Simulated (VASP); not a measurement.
# CoAs (relaxed from the wurtzite structure, space group P6_3mc): computed properties

These are r2SCAN meta-GGA, VASP's PBE PAW potentials (set 64) (plane waves; VASP) values and carry that method's errors.

For CoAs, the space group is P6_3mc (186) and the cell is a = b = 3.3777 Å, c = 6.8011 Å, α = β = 90.00°, γ = 120.00°. The volume per atom is 16.80 Å^3/atom and the band gap (over mesh and band path) comes out as none (metal, semimetal or under 0.01 eV). The density comes out as 6.62 g/cm³.

```yaml
crystal:
  lattice:
    - [3.37768, 0.00000, 0.00000]
    - [-1.68884, 2.92516, 0.00000]
    - [0.00000, 0.00000, 6.80106]
  atoms:
    - { symbol: Co, position: [0.33333, 0.66667, 0.01742] }
    - { symbol: Co, position: [0.66667, 0.33333, 0.51742] }
    - { symbol: As, position: [0.33333, 0.66667, 0.35758] }
    - { symbol: As, position: [0.66667, 0.33333, 0.85758] }
```

The structure was generated: CoAs was put into the wurtzite type (P6_3mc), which need not be its known phase. It was relaxed first, which changed the volume by -26 %. Symmetry was kept, so distortions that lower it aren't found. No magnetic moments were set, so a magnetic state with another cell or band gap isn't ruled out.
